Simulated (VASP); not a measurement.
Level of theory: exact exchange on PBE orbitals, VASP's PBE PAW potentials (set 64) (plane waves; VASP 6.6.1).

VASP input:

**INCAR**
```
# general
SYSTEM  =NaCl
PREC    =Normal
ENCUT   =500   # plane-wave cut-off (eV)
LREAL   =.FALSE.   # projection in real space or not
LASPH   =.TRUE.
ISYM    =3

# electronic loop
EDIFF   =1E-8
NELM    =1   # most electronic steps
ALGO    =Eigenval

# smearing
ISMEAR  =0   # Gaussian
SIGMA   =0.01   # width (eV)

# functional
GGA     =PE
AGGAC   =0.0
ALDAC   =0.0
LHFCALC =.TRUE.
AEXX    =1.0
PRECFOCK=Normal

# output
LWAVE   =.FALSE.
LCHARG  =.FALSE.
```

**KPOINTS**
```
Regular mesh
0
Gamma
4 4 4
```

**POSCAR**
```
NaCl
1
    0.0000000000     2.8200000000     2.8200000000
    2.8200000000     0.0000000000     2.8200000000
    2.8200000000     2.8200000000     0.0000000000
Na Cl
1 1
Direct
  0.0000000000   0.0000000000   0.0000000000
  0.5000000000   0.5000000000   0.5000000000
```

POTCAR, in this order: Na_sv_GW Cl_GW (PBE.64 set). Program: vasp_std. Read from the step before: WAVECAR.

The run wrote:

**OSZICAR**
```
       N       E                     dE             d eps       ncg     rms          rms(c)
EIG:   1    -0.142774076837E+02   -0.14277E+02    0.00000E+00     0   0.000E+00
   1 F= -.14277408E+02 E0= -.14277408E+02  d E =-.217326E-54
```

### OUTCAR
```
------------------------ aborting loop because EDIFF is reached ----------------------------------------
  volume of cell :       44.85
      direct lattice vectors                 reciprocal lattice vectors
     0.000000000  2.820000000  2.820000000    -0.177304965  0.177304965  0.177304965
     2.820000000  0.000000000  2.820000000     0.177304965 -0.177304965  0.177304965
     2.820000000  2.820000000  0.000000000     0.177304965  0.177304965 -0.177304965
  FREE ENERGIE OF THE ION-ELECTRON SYSTEM (eV)
  ---------------------------------------------------
  free  energy   TOTEN  =       -14.2774076837 eV

  energy  without entropy=      -14.2774076837  energy(sigma->0) =      -14.27740768

  exchange ACFDT corr.  =         0.00000000  see jH, gK, PRB 81, 115126
```
(Selected blocks of OUTCAR.)

OUTCAR:
```
 val. band max:       -5.3050196984   @ k =   0.0000   0.0000   0.0000

 cond. band min:       8.2592939655   @ k =   0.0000   0.0000   0.0000


 Fermi energy:        -0.8244672921

 k-point     1 :       0.0000    0.0000    0.0000
  band No.  band energies     occupation
      1     -69.6637      2.00000
      2     -34.7868      2.00000
      3     -34.7868      2.00000
      4     -34.7868      2.00000
      5     -22.8589      2.00000
      6      -5.3050      2.00000
      7      -5.3050      2.00000
      8      -5.3050      2.00000
      9       8.2593      0.00000
     10      14.8840      0.00000
     11      14.8840      0.00000
     12      14.8840      0.00000

 k-point     2 :       0.2500    0.0000    0.0000
  band No.  band energies     occupation
      1     -69.6633      2.00000
      2     -34.7979      2.00000
      3     -34.7865      2.00000
      4     -34.7865      2.00000
      5     -22.6415      2.00000
      6      -6.6596      2.00000
      7      -5.4931      2.00000
      8      -5.4931      2.00000
      9       9.8772      0.00000
     10      13.6463      0.00000
     11      15.3209      0.00000
     12      15.3209      0.00000

 k-point     3 :       0.5000    0.0000    0.0000
  band No.  band energies     occupation
      1     -69.6630      2.00000
      2     -34.8082      2.00000
      3     -34.7864      2.00000
      4     -34.7864      2.00000
      5     -22.4101      2.00000
      6      -7.8265      2.00000
      7      -5.6748      2.00000
      8      -5.6748      2.00000
      9      10.3877      0.00000
     10      14.9927      0.00000
     11      14.8815      0.00000
     12      14.8815      0.00000

 k-point     4 :       0.2500    0.2500    0.0000
  band No.  band energies     occupation
      1     -69.6629      2.00000
      2     -34.7950      2.00000
      3     -34.7900      2.00000
      4     -34.7900      2.00000
      5     -22.5840      2.00000
      6      -6.6278      2.00000
...
```

The energy holds exact exchange and no correlation, evaluated once on the PBE orbitals read from WAVECAR.

The compound is NaCl in the rock salt structure. The cell was not relaxed at this level. The k-mesh is coarse (spacing up to 0.48 per Å, 2π included), so the numbers may not be converged in it.
